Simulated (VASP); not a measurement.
```
HgSe
1.0
    0.00000     3.13575     3.13575
    3.13575     0.00000     3.13575
    3.13575     3.13575     0.00000
Hg Se
1 1
Direct
  0.00000   0.00000   0.00000
  0.25000   0.25000   0.25000
```

Calculation: PW91 GGA, VASP's PBE PAW potentials (set 64) (plane waves; VASP 6.6.1). Run with 520 eV cut-off, Gaussian smearing of 0.050 eV, potentials Hg Se.

Problem. Give the energies of bands 2 to 11 at the high-symmetry points, in eV from the Fermi level.

Solution. 
| band | Γ | X | U | L | W |
|---|---|---|---|---|---|
| 2 | -6.67 | -6.49 | -6.46 | -6.53 | -6.42 |
| 3 | -6.67 | -6.26 | -6.33 | -6.53 | -6.35 |
| 4 | -6.67 | -6.26 | -6.19 | -6.04 | -6.12 |
| 5 | -6.07 | -5.98 | -6.03 | -6.04 | -6.11 |
| 6 | -6.07 | -5.78 | -5.66 | -5.82 | -5.60 |
| 7 | -1.05 | -4.65 | -4.75 | -4.90 | -4.78 |
| 8 | 0.00 | -1.94 | -2.45 | -0.81 | -2.28 |
| 9 | 0.00 | -1.94 | -1.58 | -0.81 | -2.08 |
| 10 | 0.00 | 2.68 | 2.82 | 1.09 | 3.34 |
| 11 | 5.58 | 3.19 | 4.49 | 6.28 | 5.18 |

It has no gap at this level: it comes out as a metal or semimetal.

The compound is HgSe in the zinc blende structure. It was relaxed first, which changed the volume by +10 %.
